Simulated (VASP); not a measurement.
# LuSe (I4/mmm) in VASP: further runs

The runs below take LuSe through single point, with PBEsol.

Program: VASP 6.6.1. These are calculated values, not measurements. Logs are shortened: lines on timing, memory, paths and dates and some standing lists are left out, and cuts for length are marked.

## 1. The cell of the first run

Symmetry: I4/mmm, No. 139, tetragonal system. The conventional cell has a = 3.856 Å, b = 3.856 Å, c = 5.601 Å, α = 90.00°, β = 90.00°, γ = 90.00°. Lu (site symmetry 4/mmm) has 6 Se at 2.73 to 2.80 Å within 3.6 Å. Within 3.6 Å of Se (site symmetry 4/mmm) lie 6 Lu at 2.73 to 2.80 Å.

## 2. Single point, PBEsol (20.82 Å³/atom)

Input file INCAR:

```
SYSTEM = LuSe
PREC = Accurate
ENCUT = 520
EDIFF = 1E-6
ISMEAR = 0
SIGMA = 0.15
LREAL = .False.
LASPH = .True.
NELM = 100
ALGO = Normal
ISIF = 2
LWAVE = .False.
LCHARG = .True.
GGA = PS
LELF = .True.
LVHAR = .True.
NBANDS = 22
```

Input file KPOINTS:

```
Automatic mesh
0
Gamma
  16 16 16
  0 0 0
```

Input file POSCAR:

```
LuSe
1.0
    0.0000000000      2.7264767860      2.8003643069
    2.7264767860      0.0000000000      2.8003643069
    2.7264767860      2.7264767860      0.0000000000
Lu Se
1 1
Direct
    0.5000000000      0.5000000000      0.5000000000
    0.0000000000      0.0000000000      0.0000000000
```

Potentials or basis: VASP PAW PBE potentials, release 64 (Lu, Se).

Started as:

```sh
> cat potpaw_PBE.64/Lu/POTCAR potpaw_PBE.64/Se/POTCAR > POTCAR
> mpirun -np 1 vasp_std > vasp.out
```

OUTCAR:

```text
SYSTEM = LuSe
   PREC = Accurate
   ENCUT = 520
   EDIFF = 1E-6
   ISMEAR = 0
   LREAL = .False.
   LASPH = .True.
   NELM = 100
   ISIF = 2
   GGA = PS

 ion  position               nearest neighbor table
   1  0.500  0.500  0.500-   2 2.73   2 2.73   2 2.73   2 2.73   2 2.80   2 2.80
   2  0.000  0.000  0.000-   1 2.73   1 2.73   1 2.73   1 2.73   1 2.80   1 2.80

  LATTYP: Found a body centered tetragonal cell.
 ALAT       =     3.8558204483
 C/A-ratio  =     1.4525387499

  Lattice vectors:

 A1 = (  -2.7264767860,   0.0000000000,   2.8003643069)
 A2 = (   2.7264767860,   0.0000000000,   2.8003643069)
 A3 = (   0.0000000000,   2.7264767860,  -2.8003643069)

Analysis of symmetry for initial positions (statically):
=====================================================================
 Subroutine PRICEL returns:
 Original cell was already a primitive cell.

 Routine SETGRP: Setting up the symmetry group for a
 body centered tetragonal supercell.

 Subroutine GETGRP returns: Found 16 space group operations
 (whereof 16 operations were pure point group operations)
 out of a pool of 16 trial point group operations.

The static configuration has the point symmetry D_4h.

Analysis of symmetry for dynamics (positions and initial velocities):
=====================================================================
 Subroutine PRICEL returns:
 Original cell was already a primitive cell.

 Routine SETGRP: Setting up the symmetry group for a
 body centered tetragonal supercell.

 Subroutine GETGRP returns: Found 16 space group operations
 (whereof 16 operations were pure point group operations)
 out of a pool of 16 trial point group operations.

The dynamic configuration has the point symmetry D_4h.

 Subroutine INISYM returns: Found 16 space group operations
 (whereof 16 operations are pure point group operations),
 and found     1 'primitive' translations

----------------------------------------------------------------------------------------

                                     Primitive cell

  volume of cell :      41.6340

  direct lattice vectors                    reciprocal lattice vectors
     0.000000000  2.726476786  2.800364307    -0.183386854  0.183386854  0.178548198
     2.726476786  0.000000000  2.800364307     0.183386854 -0.183386854  0.178548198
     2.726476786  2.726476786  0.000000000     0.183386854  0.183386854 -0.178548198

  length of vectors
     3.908416037  3.908416037  3.855820448     0.314866536  0.314866536  0.314866536

  position of ions in fractional coordinates (direct lattice)
     0.500000000  0.500000000  0.500000000
     0.000000000  0.000000000  0.000000000

  ion indices of the primitive-cell ions
   primitive index   ion index
                 1           1
                 2           2

----------------------------------------------------------------------------------------

 KPOINTS: Automatic mesh

Automatic generation of k-mesh.
 Grid dimensions read from file:
 generate k-points for:   16   16   16

 Generating k-lattice:

  Cartesian coordinates                     Fractional coordinates (reciprocal lattice)
    -0.011461678  0.011461678  0.011159262     0.062500000  0.000000000  0.000000000
     0.011461678 -0.011461678  0.011159262     0.000000000  0.062500000  0.000000000
     0.011461678  0.011461678 -0.011159262     0.000000000  0.000000000  0.062500000

  Length of vectors
     0.019679158  0.019679158  0.019679158

  Shift w.r.t. Gamma in fractional coordinates (k-lattice)
     0.000000000  0.000000000  0.000000000

 Subroutine IBZKPT returns following result:
 ===========================================

 Found    349 irreducible k-points:

 Following reciprocal coordinates:
            Coordinates               Weight
  0.000000  0.000000  0.000000      1.000000
  0.062500 -0.000000  0.000000      8.000000
  0.125000 -0.000000  0.000000      8.000000
  0.187500 -0.000000  0.000000      8.000000
  0.250000 -0.000000  0.000000      8.000000
  0.312500  0.000000  0.000000      8.000000
[... 16 lines left out ...]
 -0.125000  0.062500  0.000000      8.000000
 -0.062500  0.062500  0.000000      4.000000
 [... further k-points ...]
   k-points           NKPTS =    349   k-points in BZ     NKDIM =    349   number of bands    NBANDS=     22
   number of dos      NEDOS =    301   number of ions     NIONS =      2
   total plane-waves  NPLWV =  27000
   dimension x,y,z NGX =    30 NGY =   30 NGZ =   30
   dimension x,y,z NGXF=    60 NGYF=   60 NGZF=   60
   ions per type =               1   1
   NGX,Y,Z   is equivalent  to a cutoff of  12.76, 12.76, 12.93 a.u.
   NGXF,Y,Z  is equivalent  to a cutoff of  25.52, 25.52, 25.87 a.u.
 SYSTEM =  LuSe
   PREC   = accura    normal or accurate (medium, high low for compatibility)
   ISTART =      0    job   : 0-new  1-cont  2-samecut
   ICHARG =      2    charge: 1-file 2-atom 10-const
   ISPIN  =      1    spin polarized calculation?
   LNONCOLLINEAR =      F non collinear calculations
   LSORBIT =      F    spin-orbit coupling
   LASPH  =      T    aspherical Exc in radial PAW
   ENCUT  =  520.0 eV  38.22 Ry    6.18 a.u.   7.27  7.27  7.17*2*pi/ulx,y,z
   NELM   =    100;   NELMIN=  2; NELMDL= -5     # of ELM steps
   EDIFF  = 0.1E-05   stopping-criterion for ELM
   LREAL  =      F    real-space projection
   EDIFFG = 0.1E-04   stopping-criterion for IOM
   NSW    =      0    number of steps for IOM
   IBRION =     -1    ionic relax: 0-MD 1-quasi-New 2-CG
   NFREE  =      0    steps in history (QN), initial steepest desc. (CG)
   ISIF   =      2    stress and relaxation
   ISYM   =      2    0-nonsym 1-usesym 2-fastsym
   POTIM  = 0.5000    time-step for ionic-motion
   TEBEG  =    0.0;   TEEND  =   0.0 temperature during run
   PSTRESS=    0.0 pullay stress
   NELECT =      31.0000    total number of electrons
   NUPDOWN=      -1.0000    fix difference up-down
   EMIN   =  10.00;   EMAX   =-10.00  energy-range for DOS
   EFERMI =   0.00;   METHOD = LEGACY
   ISMEAR =     0;   SIGMA  =   0.15  broadening in eV -4-tet -1-fermi 0-gaus
   EFERMI_NEDOS =   21; number of points for ismear=-14 and -15
   IALGO  =     38    algorithm
   IMIX   =      4    mixing-type and parameters
     AMIX     =   0.40;   BMIX     =  1.00
     AMIX_MAG =   1.60;   BMIX_MAG =  1.00
  volume/ion in A,a.u.               =      20.82       140.48
  Fermi-wavevector in a.u.,A,eV,Ry     =   1.483814  2.804001 29.955986  2.201703
  Thomas-Fermi vector in A             =   2.597428
   LORBIT       =      0    0 simple, 1 ext, 2 COOP (PROOUT), +10 PAW based schemes
   GGA     = PS    functional components
   LHFCALC =     F    Hartree Fock is set to
   AEXX    =    0.0000 exact exchange contribution
   IVDW    =     0    specifies the selected vdW correction
   LEPSILON=     F    determine dielectric tensor
   LRPA    =     F    only Hartree local field effects (RPA)
 non-spin polarized calculation
 Gauss-broadening in eV      SIGMA  =   0.15
  energy-cutoff  :      520.00
  volume of cell :       41.63
 maximum number of plane-waves:      1140
 NGX is ok and might be reduce to    30
   NGX = 15   NGY = 15   NGZ = 15

 number of electron      30.9999997 magnetization

 Free energy of the ion-electron system (eV)
  ---------------------------------------------------
  ext. energy  EPLUGINS =         0.00000000
  ---------------------------------------------------
  free energy    TOTEN  =       -12.00807172 eV

  energy without entropy =      -11.99762704  energy(sigma->0) =      -12.00284938

 E-fermi :   6.0146     XC(G=0): -11.4520

 val. band max:        6.0111692887   @ k =  -0.3750   0.0000   0.3125
 cond. band min:       6.0362396851   @ k =   0.1250  -0.0000   0.0000
 fundamental gap:      0.0250703964
 Fermi energy:         6.0145807559

 k-point     1 :       0.0000    0.0000    0.0000
  band No.  band energies     occupation
      1     -51.2023      2.00000
      2     -21.8802      2.00000
      3     -21.8798      2.00000
      4     -21.8798      2.00000
      5     -10.0190      2.00000
      6      -0.1399      2.00000
[... 14 lines left out ...]
     21       6.9016      0.00000
     22      12.5806      0.00000

 k-point     2 :       0.0625   -0.0000    0.0000
  band No.  band energies     occupation
      1     -51.2020      2.00000
      2     -21.8892      2.00000
      3     -21.8809      2.00000
      4     -21.8802      2.00000
      5      -9.9730      2.00000
      6      -0.1492      2.00000
[... 14 lines left out ...]
     21       7.1847      0.00000
     22      12.7766      0.00000

 k-point     3 :       0.1250   -0.0000    0.0000
  band No.  band energies     occupation
      1     -51.2013      2.00000
      2     -21.9155      2.00000
      3     -21.8833      2.00000
      4     -21.8815      2.00000
      5      -9.8390      2.00000
      6      -0.1839      2.00000
[... 14 lines left out ...]
     21       7.9571      0.00000
     22      13.3190      0.00000

 k-point     4 :       0.1875   -0.0000    0.0000
  band No.  band energies     occupation
      1     -51.2003      2.00000
      2     -21.9543      2.00000
      3     -21.8869      2.00000
      4     -21.8834      2.00000
      5      -9.6304      2.00000
      6      -0.2699      2.00000
[... 14 lines left out ...]
     21       8.9567      0.00000
     22      13.9733      0.00000

 k-point     5 :       0.2500   -0.0000    0.0000
  band No.  band energies     occupation
      1     -51.1991      2.00000
      2     -21.9995      2.00000
      3     -21.8911      2.00000
      4     -21.8856      2.00000
      5      -9.3692      2.00000
      6      -0.4986      2.00000
[... 417 lines left out ...]
 k-point    22 :      -0.1875    0.0625    0.0000
  band No.  band energies     occupation
      1     -51.1997      2.00000
      2     -21.9740      2.00000
      3     -21.8960      2.00000
      4     -21.8806      2.00000
      5      -9.5041      2.00000
      6      -0.3470      2.00000
[... 14 lines left out ...]
     21       9.8184      0.00000
     22      14.1821      0.00000

 k-point    23 :      -0.1250    0.0625    0.0000
  band No.  band energies     occupation
      1     -51.2008      2.00000
      2     -21.9337      2.00000
      3     -21.8906      2.00000
      4     -21.8793      2.00000
      5      -9.7306      2.00000
      6      -0.2188      2.00000
[... 14 lines left out ...]
     21       8.8380      0.00000
     22      13.7122      0.00000

 k-point    24 :      -0.0625    0.0625    0.0000
  band No.  band energies     occupation
      1     -51.2016      2.00000
      2     -21.9037      2.00000
      3     -21.8853      2.00000
      4     -21.8792      2.00000
      5      -9.8924      2.00000
      6      -0.1680      2.00000
[... 14 lines left out ...]
     21       7.8839      0.00000
     22      13.1020      0.00000

 [... further k-points ...]

------------------------ aborting loop because EDIFF is reached ----------------------------------------

  FORCE on cell =-STRESS in cart. coord.  units (eV):
  Direction    XX          YY          ZZ          XY          YZ          ZX
  --------------------------------------------------------------------------------------
  -------------------------------------------------------------------------------------
  Total        1.4221609      1.4221609     -0.2384653      0.0000000      0.0000000     -0.0000000
  in kB       54.7282027     54.7282027     -9.1767248      0.0000000      0.0000000     -0.0000000
  external PRESSURE =      33.4265602 kB  Pullay stress =       0.0000000 kB

 VOLUME and BASIS-vectors are now :
 -----------------------------------------------------------------------------
  energy-cutoff  :      520.00
  volume of cell :       41.63
      direct lattice vectors                 reciprocal lattice vectors
     0.000000000  2.726476786  2.800364307    -0.183386854  0.183386854  0.178548198
     2.726476786  0.000000000  2.800364307     0.183386854 -0.183386854  0.178548198
     2.726476786  2.726476786  0.000000000     0.183386854  0.183386854 -0.178548198

 POSITION                                       TOTAL-FORCE (eV/Angst)
 -----------------------------------------------------------------------------------
      2.72648      2.72648      2.80036         0.000000     -0.000000     -0.000000
      0.00000      0.00000      0.00000        -0.000000      0.000000      0.000000
 -----------------------------------------------------------------------------------
    total drift:                                0.000000     -0.000000      0.000000

  FREE ENERGIE OF THE ION-ELECTRON SYSTEM (eV)
  ---------------------------------------------------
  free  energy   TOTEN  =       -12.0080717171 eV

  energy  without entropy=      -11.9976270354  energy(sigma->0) =      -12.00284938
```

Run time: 3.7 min. Hardware: 1 thread of AMD EPYC 9R45 (Zen 5), shared host; peak memory 0.43 GiB.

Results:

```
Free energy            : -12.0081 eV
Pressure               : 3.3 GPa
Band gap on the k mesh : zero (an odd number of electrons rules out a gap without spin polarisation)
```

Stress tensor (GPa, compression positive):
```
 5.47  0.00  0.00
 0.00  5.47  0.00
 0.00  0.00 -0.92
```

Caveat: the stress differs along the axes, from -1 to 5 GPa; the PAW data sets were made with another functional, which shifts forces and pressure a little; spin-orbit coupling is left out, which moves the levels of the heavy elements.

## 3. Single point, PBEsol (20.82 Å³/atom)

Input file INCAR:

```
ALGO = Normal
EDIFF = 1E-6
ENCUT = 520
GGA = PS
ISIF = 2
ISMEAR = 0
LASPH = True
LCHARG = False
LREAL = False
LWAVE = False
NBANDS = 22
NELM = 80
PREC = Accurate
SIGMA = 0.15
```

Input file KPOINTS:

```
k-points
0
Gamma
  16 16 16
```

Input file POSCAR:

```
LuSe
1.0
    0.0000000000      2.7023127893      2.8506697614
    2.7023127893      0.0000000000      2.8506697614
    2.7023127893      2.7023127893      0.0000000000
Lu Se
1 1
Direct
    0.5000000000      0.5000000000      0.5000000000
    0.0000000000      0.0000000000      0.0000000000
```

Potentials or basis: VASP PAW PBE potentials, release 64 (Lu, Se).

Started as:

```sh
> cat potpaw_PBE.64/Lu/POTCAR potpaw_PBE.64/Se/POTCAR > POTCAR
> mpirun -np 1 vasp_std > vasp.out
```

It took 3.4 min on 1 thread of AMD EPYC 9R45 (Zen 5), shared host; peak memory 0.42 GiB.

It converged, with:

| Quantity | Value |
| --- | --- |
| Free energy | -11.9648 eV |
| Pressure | 4.0 GPa |
| Band gap on the k mesh | zero (an odd number of electrons rules out a gap without spin polarisation) |

Stress tensor (GPa, compression positive):
```
 8.02  0.00  0.00
 0.00  8.02  0.00
 0.00  0.00 -4.18
```

Levels at points of the mesh, in eV from the Fermi level:
```
           k point  band 12  band 13  band 14  band 15  band 16  band 17  band 18  band 19  band 20  band 21
(0.00, 0.00, 0.00)    -5.95    -2.96    -2.80    -2.80    -0.63    -0.11    -0.11    -0.02     0.83     1.14
(0.50, 0.00, 0.00)    -5.95    -5.95    -5.31    -5.29     1.65     2.72     2.73     2.95     5.43     6.07
(0.50, 0.50, 0.00)    -5.98    -5.95    -3.82    -3.82    -2.56     1.46     1.91     3.95     3.95     4.36
(0.50, 0.00, 0.50)    -5.95    -5.94    -4.11    -4.08    -2.56     1.20     2.17     3.64     4.14     4.60
```

Caveat: the stress differs along the axes, from -4 to 8 GPa; the PAW data sets were made with another functional, which shifts forces and pressure a little; spin-orbit coupling is left out, which moves the levels of the heavy elements.

The gap in the log of VASP goes by the Fermi energy; the results here count the filled bands.